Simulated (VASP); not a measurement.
These are PBE GGA, VASP's PBE PAW potentials (set 64) (plane waves; VASP) values and carry that method's errors.

The input files of a VASP run:

File KPOINTS:
```
Automatic mesh
0
Gamma
12 12 12
0 0 0
```

File POSCAR:
```
HfC
1
    0.0000000000     2.2982790000     2.3039220000
    2.3711040000     0.0000000000     2.3039220000
    2.3711040000     2.2982790000     0.0000000000
Hf C
1 1
Direct
  0.0000000000   0.0000000000   0.0000000000
  0.4828580000   0.5171420000   0.5171420000
```

INCAR:
```
# general
SYSTEM  = HfC
PREC    = Accurate
ENCUT   = 520   # plane-wave cut-off (eV)
LREAL   = F   # projection in real space or not
LASPH   = T   # aspherical one-centre terms

# electronic loop
EDIFF   = 1E-6   # SCF stop (eV)
NELM    = 100
ALGO    = Normal   # blocked Davidson
LMAXMIX = 6   # l cut-off of mixed one-centre charges

# smearing
ISMEAR  = 1
SIGMA   = 0.1   # width (eV)

# functional
GGA     = PE   # PBE

# ions
ISIF    = 2   # forces and stress, cell fixed

# output
LWAVE   = F
LCHARG  = F
```

POTCAR, in this order: Hf_pv C (PBE.64 set). Program: vasp_std.

Output of the run:

### OSZICAR
```
       N       E                     dE             d eps       ncg     rms          rms(c)
DAV:   1     0.246775181251E+02    0.24678E+02   -0.78460E+03  6176   0.122E+03
DAV:   2    -0.223707624417E+02   -0.47048E+02   -0.44671E+02  7975   0.216E+02
DAV:   3    -0.241939147372E+02   -0.18232E+01   -0.17862E+01  7911   0.327E+01
DAV:   4    -0.242111313621E+02   -0.17217E-01   -0.17160E-01  7395   0.330E+00
DAV:   5    -0.242113571754E+02   -0.22581E-03   -0.22575E-03  8149   0.310E-01    0.576E+01
DAV:   6    -0.210842788843E+02    0.31271E+01   -0.20146E+01  6950   0.233E+01    0.410E+01
DAV:   7    -0.210219339455E+02    0.62345E-01   -0.65247E-01  7247   0.621E+00    0.248E+01
DAV:   8    -0.210154745166E+02    0.64594E-02   -0.59065E-02  7171   0.242E+00    0.597E+00
DAV:   9    -0.210091956608E+02    0.62789E-02   -0.29832E-02  7082   0.104E+00    0.188E+00
DAV:  10    -0.210089904858E+02    0.20518E-03   -0.80428E-04  7347   0.251E-01    0.465E-01
DAV:  11    -0.210089786203E+02    0.11866E-04   -0.22478E-04  7087   0.107E-01    0.521E-02
DAV:  12    -0.210089764971E+02    0.21232E-05   -0.80138E-06  7173   0.252E-02    0.718E-02
DAV:  13    -0.210089757173E+02    0.77978E-06   -0.45516E-07  3696   0.737E-03
   1 F= -.21008976E+02 E0= -.21008957E+02  d E =-.576031E-04
```

**OUTCAR**
```
------------------------ aborting loop because EDIFF is reached ----------------------------------------
  FORCE on cell =-STRESS in cart. coord.  units (eV):
  Direction    XX          YY          ZZ          XY          YZ          ZX
  --------------------------------------------------------------------------------------
  Total       -0.9341224      0.7128714      0.5544348      0.0000000      0.0000000      0.0000000
  in kB      -59.6023311     45.4852599     35.3761021      0.0000000      0.0000000      0.0000000
  external PRESSURE =       7.0863436 kB  Pullay stress =       0.0000000 kB
  volume of cell :       25.11
      direct lattice vectors                 reciprocal lattice vectors
     0.000000000  2.298279000  2.303922000    -0.210872235  0.217554092  0.217021236
     2.371104000  0.000000000  2.303922000     0.210872235 -0.217554092  0.217021236
     2.371104000  2.298279000  0.000000000     0.210872235  0.217554092 -0.217021236
 POSITION                                       TOTAL-FORCE (eV/Angst)
 -----------------------------------------------------------------------------------
      0.00000      0.00000      0.00000         0.460187      0.000000      0.000000
      2.45239      2.29828      2.30392        -0.460187      0.000000      0.000000
 -----------------------------------------------------------------------------------
    total drift:                               -0.000006     -0.000001     -0.000001
  FREE ENERGIE OF THE ION-ELECTRON SYSTEM (eV)
  ---------------------------------------------------
  free  energy   TOTEN  =       -21.0089757173 eV

  energy  without entropy=      -21.0089181142  energy(sigma->0) =      -21.00895652
```
(Selected blocks of OUTCAR.)

The compound is HfC in the rock salt structure. The cell was not relaxed at this level, atoms are displaced from their ideal sites.
